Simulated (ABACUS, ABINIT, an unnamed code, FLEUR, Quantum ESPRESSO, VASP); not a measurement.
One calculation of RaF2, 6 ways

```xyz
3
Lattice="0.0000 3.1840 3.1840 3.1840 0.0000 3.1840 3.1840 3.1840 0.0000" Properties=species:S:1:pos:R:3 pbc="T T T"
Ra   -0.0282   -0.0064    0.0080
F     4.7937    4.8094    4.7815
F     1.5772    1.5945    1.5992
```

Atoms were shifted at random by some hundredths of an Å from the given cell, which wasn't relaxed again for these runs.

Alike in all runs: task single point; functional PBE; k mesh 7 × 7 × 7; occupations fermi-dirac, width 0.05 eV; no spin polarisation; no spin-orbit coupling. Pressure is positive in compression and, in plane waves, holds the error of the finite cutoff.

| program and potentials | plane-wave cutoff (eV) | notes | pressure (GPa) | largest force (eV/Å) | energy over the undisturbed cell (meV/atom) |
| --- | --- | --- | --- | --- | --- |
| FLEUR, all-electron, FLAPW | - | - | - | 0.146 | 1.44 |
| ABINIT, PseudoDojo NC SR PBE v0.4.1 standard with unnamed-code NC actinides | 1143 | 11.33 valence electrons an atom on average | 1.76 | 0.146 | 1.43 |
| VASP, PBE PAW files F, Ra_sv, 520 eV | 520 | 8 valence electrons an atom on average | 1.83 | 0.150 | - |
| unnamed code, all-electron LAPW, scalar-relativistic | - | - | 1.86 | 0.147 | - |
| Quantum ESPRESSO, SSSP 1.3 efficiency PBE | 1075 | 11.33 valence electrons an atom on average | 1.73 | 0.156 | 1.54 |
| ABACUS, PseudoDojo NC SR 0.4.1 PBE standard, unnamed-code NC actinides, plane waves | 1143 | 11.33 valence electrons an atom on average | 1.76 | 0.146 | 1.43 |

Force on atom 2 (F), eV/Å:

```json
{"program and potentials": "FLEUR, all-electron, FLAPW", "x": "-0.109", "y": "-0.097", "z": "-0.005"}
{"program and potentials": "ABINIT, PseudoDojo NC SR PBE v0.4.1 standard with unnamed-code NC actinides", "x": "-0.109", "y": "-0.097", "z": "-0.005"}
{"program and potentials": "VASP, PBE PAW files F, Ra_sv, 520 eV", "x": "-0.112", "y": "-0.100", "z": "-0.006"}
{"program and potentials": "unnamed code, all-electron LAPW, scalar-relativistic", "x": "-0.109", "y": "-0.098", "z": "-0.006"}
{"program and potentials": "Quantum ESPRESSO, SSSP 1.3 efficiency PBE", "x": "-0.117", "y": "-0.104", "z": "-0.006"}
{"program and potentials": "ABACUS, PseudoDojo NC SR 0.4.1 PBE standard, unnamed-code NC actinides, plane waves", "x": "-0.109", "y": "-0.097", "z": "-0.006"}
```

The pressure spans 1.73 (Quantum ESPRESSO, SSSP 1.3 efficiency PBE) to 1.86 GPa (unnamed code, all-electron LAPW, scalar-relativistic), with all-electron results at 1.86.

The functional is the same throughout but for its coding, so the spread measures potentials, basis and numerics; runs on potential files found faulty are left out.

Time and hardware:

|  | FLEUR | ABINIT | unnamed code | VASP | Quantum ESPRESSO | ABACUS |
| --- | --- | --- | --- | --- | --- | --- |
| wall time | - | - | 64 s | - | - | - |
| run on | 1 thread | 1 thread | 2 threads | 1 core | 2 threads | 4 cores (one MPI rank each) |
| processor | Intel Xeon Platinum 8488C (Sapphire Rapids) | Arm Neoverse V1 | Arm Neoverse V2 | Intel Xeon Platinum 8488C (Sapphire Rapids) | AMD EPYC 9R45 (Zen 5) | Intel Xeon Platinum 8488C (Sapphire Rapids) |
| launch command | `inpgen -f crystal.txt -profile fastHighL; fleur_MPI` | `abinit run.abi > log 2>&1` | `dft run input.yaml --threads 2 --pin off --max-ram 5120MiB --backend cpu --events-out ev --progress --plain --runs-dir out` | `mpirun -np 1 vasp_std > vasp.out` | `OMP_NUM_THREADS=2 pw.x -in pw.in > pw.out` | `OMP_NUM_THREADS=1 mpirun -np 4 abacus > log` |

Each run was timed once on a shared host, so it is rough. A run may also have computed things that aren't shown. The unnamed code was a development build. Quantum ESPRESSO was version 7.5.
